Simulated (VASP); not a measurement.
Level of theory: PBE GGA, VASP's PBE PAW potentials (set 64) (plane waves; VASP).

VASP input:

### INCAR
```
# general
SYSTEM =SiRu
PREC   =Accurate
ENCUT  =300   # plane-wave cut-off (eV)
LREAL  =.FALSE.   # projection in real space or not
LASPH  =.TRUE.   # aspherical one-centre terms

# electronic loop
EDIFF  =1E-6   # SCF stop (eV)
NELM   =100
ALGO   =Normal   # blocked Davidson
LMAXMIX=4   # l cut-off of mixed one-centre charges

# smearing
ISMEAR =0   # Gaussian
SIGMA  =0.2   # width (eV)

# functional
GGA    =PE

# ions
ISIF   =2   # forces and stress, cell fixed

# output
LWAVE  =.FALSE.
LCHARG =.FALSE.
```

### POSCAR
```
SiRu
1.0
  4.7086000000   0.0000000000   0.0000000000
  0.0000000000   4.7086000000   0.0000000000
  0.0000000000   0.0000000000   4.7086000000
Si Ru
4 4
Cart
  0.7647708120   1.5895291880   3.1190708120
  1.5895291880   3.1190708120   0.7647708120
  3.1190708120   0.7647708120   1.5895291880
  3.9438291880   3.9438291880   3.9438291880
  4.0992600740   2.9636399260   1.7449600740
  2.9636399260   1.7449600740   4.0992600740
  1.7449600740   4.0992600740   2.9636399260
  0.6093399260   0.6093399260   0.6093399260
```

### KPOINTS
```
Automatic mesh
0
Gamma
7 7 7
0 0 0
```

POTCAR, in this order: Si Ru_pv (PBE.64 set). Program: vasp_std.

Output

OUTCAR:
```
 ion  position               nearest neighbor table
   1  0.162  0.338  0.662-   5 2.38   6 2.41   7 2.41   8 2.41   7 2.70   8 2.70   6 2.70   2 2.93
                             2 2.93   3 2.93   4 2.93   3 2.93   4 2.93
   2  0.338  0.662  0.162-   6 2.38   5 2.41   7 2.41   8 2.41   5 2.70   7 2.70   8 2.70   1 2.93
                             1 2.93   3 2.93   3 2.93   4 2.93   4 2.93
   3  0.662  0.162  0.338-   7 2.38   6 2.41   5 2.41   8 2.41   6 2.70   5 2.70   8 2.70   1 2.93
                             4 2.93   2 2.93   2 2.93   1 2.93   4 2.93
   4  0.838  0.838  0.838-   8 2.38   6 2.41   7 2.41   5 2.41   6 2.70   5 2.70   7 2.70   2 2.93
                             3 2.93   1 2.93   3 2.93   1 2.93   2 2.93
   5  0.871  0.629  0.371-   1 2.38   2 2.41   3 2.41   4 2.41   3 2.70   4 2.70   2 2.70   8 2.88
                             6 2.88   6 2.88   8 2.88   7 2.88   7 2.88
   6  0.629  0.371  0.871-   2 2.38   1 2.41   3 2.41   4 2.41   1 2.70   3 2.70   4 2.70   8 2.88
                             5 2.88   5 2.88   7 2.88   7 2.88   8 2.88
   7  0.371  0.871  0.629-   3 2.38   2 2.41   1 2.41   4 2.41   2 2.70   1 2.70   4 2.70   8 2.88
                             8 2.88   5 2.88   6 2.88   6 2.88   5 2.88
   8  0.129  0.129  0.129-   4 2.38   2 2.41   3 2.41   1 2.41   2 2.70   1 2.70   3 2.70   5 2.88
                             6 2.88   7 2.88   7 2.88   5 2.88   6 2.88
  LATTYP: Found a simple cubic cell.
 ALAT       =     4.7086000000
 Subroutine PRICEL returns:
 Original cell was already a primitive cell.
 Subroutine GETGRP returns: Found 12 space group operations
The static configuration has the point symmetry C_3 .
 The point group associated with its full space group is T   .
The dynamic configuration has the point symmetry C_3 .
 Subroutine INISYM returns: Found 12 space group operations
 Subroutine IBZKPT returns following result:
 Found     24 irreducible k-points:

 Following reciprocal coordinates:
            Coordinates               Weight
  0.000000  0.000000  0.000000      1.000000
  0.142857  0.000000  0.000000      6.000000
  0.285714  0.000000  0.000000      6.000000
  0.428571  0.000000  0.000000      6.000000
  0.142857  0.142857  0.000000     12.000000
  0.285714  0.142857  0.000000     12.000000
 -0.142857  0.285714  0.000000     12.000000
  0.428571  0.142857  0.000000     12.000000
 -0.142857  0.428571  0.000000     12.000000
  0.285714  0.285714  0.000000     12.000000
  0.428571  0.285714  0.000000     12.000000
 -0.285714  0.428571  0.000000     12.000000
  0.428571  0.428571  0.000000     12.000000
  0.142857  0.142857  0.142857      8.000000
  0.285714  0.142857  0.142857     24.000000
  0.428571  0.142857  0.142857     24.000000
  0.285714  0.285714  0.142857     24.000000
  0.428571  0.285714  0.142857     24.000000
 -0.285714  0.428571  0.142857     24.000000
  0.428571  0.428571  0.142857     24.000000
  0.285714  0.285714  0.285714      8.000000
  0.428571  0.285714  0.285714     24.000000
  0.428571  0.428571  0.285714     24.000000
  0.428571  0.428571  0.428571      8.000000
   k-points           NKPTS =     24   k-points in BZ     NKDIM =     24   number of bands    NBANDS=     43
   number of dos      NEDOS =    301   number of ions     NIONS =      8
   total plane-waves  NPLWV =  21952
   dimension x,y,z NGX =    28 NGY =   28 NGZ =   28
   dimension x,y,z NGXF=    56 NGYF=   56 NGZF=   56
   ions per type =               4   4
   PREC   = accura    normal or accurate (medium, high low for compatibility)
   ISTART =      0    job   : 0-new  1-cont  2-samecut
   ICHARG =      2    charge: 1-file 2-atom 10-const
   ISPIN  =      1    spin polarized calculation?
   LNONCOLLINEAR =      F non collinear calculations
   LSORBIT =      F    spin-orbit coupling
   INIWAV =      1    electr: 0-lowe 1-rand  2-diag
   ENCUT  =  300.0 eV  22.05 Ry    4.70 a.u.   6.65  6.65  6.65*2*pi/ulx,y,z
   NELM   =    100;   NELMIN=  2; NELMDL= -5     # of ELM steps
   EDIFF  = 0.1E-05   stopping-criterion for ELM
   LREAL  =      F    real-space projection
   NLSPLINE    = F    spline interpolate recip. space projectors
   LMAXMIX     =    4 max onsite mixed and CHGCAR
   VOSKOWN=      0    Vosko Wilk Nusair interpolation
...
```

File OSZICAR:
```
       N       E                     dE             d eps       ncg     rms          rms(c)
DAV:   1     0.514374009472E+03    0.51437E+03   -0.30858E+04  2448   0.113E+03
DAV:   2    -0.391244381127E+02   -0.55350E+03   -0.53915E+03  2291   0.380E+02
DAV:   3    -0.661659747136E+02   -0.27042E+02   -0.26619E+02  2460   0.779E+01
DAV:   4    -0.666840765051E+02   -0.51810E+00   -0.51677E+00  2464   0.101E+01
DAV:   5    -0.666957106064E+02   -0.11634E-01   -0.11629E-01  2671   0.145E+00    0.323E+01
DAV:   6    -0.641685930393E+02    0.25271E+01   -0.21317E+01  2346   0.261E+01    0.759E+00
DAV:   7    -0.637433424573E+02    0.42525E+00   -0.29649E+00  2344   0.949E+00    0.750E+00
DAV:   8    -0.636365803777E+02    0.10676E+00   -0.39578E-01  2255   0.348E+00    0.760E-01
DAV:   9    -0.636351247465E+02    0.14556E-02   -0.16800E-02  2585   0.629E-01    0.476E-01
DAV:  10    -0.636345603429E+02    0.56440E-03   -0.26909E-03  2370   0.327E-01    0.120E-01
DAV:  11    -0.636345327947E+02    0.27548E-04   -0.26888E-04  2413   0.896E-02    0.542E-02
DAV:  12    -0.636345326614E+02    0.13329E-06   -0.15041E-05  2205   0.214E-02    0.118E-02
DAV:  13    -0.636345293896E+02    0.32717E-05   -0.25958E-06  1562   0.940E-03    0.398E-03
DAV:  14    -0.636345290348E+02    0.35487E-06   -0.30530E-07  1221   0.290E-03
   1 F= -.63634529E+02 E0= -.63615384E+02  d E =-.382902E-01
```

OUTCAR:
```
------------------------ aborting loop because EDIFF is reached ----------------------------------------
  FORCE on cell =-STRESS in cart. coord.  units (eV):
  Direction    XX          YY          ZZ          XY          YZ          ZX
  --------------------------------------------------------------------------------------
  Total        2.5041622      2.5041622      2.5041622     -0.0000000      0.0000000      0.0000000
  in kB       38.4324120     38.4324120     38.4324120     -0.0000000      0.0000000      0.0000000
  external PRESSURE =      38.4324120 kB  Pullay stress =       0.0000000 kB
  volume of cell :      104.39
      direct lattice vectors                 reciprocal lattice vectors
     4.708600000  0.000000000  0.000000000     0.212377352  0.000000000  0.000000000
     0.000000000  4.708600000  0.000000000     0.000000000  0.212377352  0.000000000
     0.000000000  0.000000000  4.708600000     0.000000000  0.000000000  0.212377352
 POSITION                                       TOTAL-FORCE (eV/Angst)
 -----------------------------------------------------------------------------------
      0.76477      1.58953      3.11907        -0.049660      0.049660     -0.049660
      1.58953      3.11907      0.76477         0.049660     -0.049660     -0.049660
      3.11907      0.76477      1.58953        -0.049660     -0.049660      0.049660
      3.94383      3.94383      3.94383         0.049660      0.049660      0.049660
      4.09926      2.96364      1.74496        -0.058923      0.058923     -0.058923
      2.96364      1.74496      4.09926         0.058923     -0.058923     -0.058923
      1.74496      4.09926      2.96364        -0.058923     -0.058923      0.058923
      0.60934      0.60934      0.60934         0.058923      0.058923      0.058923
 -----------------------------------------------------------------------------------
    total drift:                                0.000002      0.000001     -0.000000
  FREE ENERGIE OF THE ION-ELECTRON SYSTEM (eV)
  ---------------------------------------------------
  free  energy   TOTEN  =       -63.6345290348 eV

  energy  without entropy=      -63.5962388796  energy(sigma->0) =      -63.61538396
```
(Selected blocks of OUTCAR.)

At this cut-off the stress carries a Pulay error, which pulls relaxed volumes low.

The structure comes from a computed database's SiRu entry; how it stands against other phases isn't given here. The cell was not relaxed at this level. The run is one of a series of settings (SIGMA = 0.2 against the base run), some of them coarse on purpose.
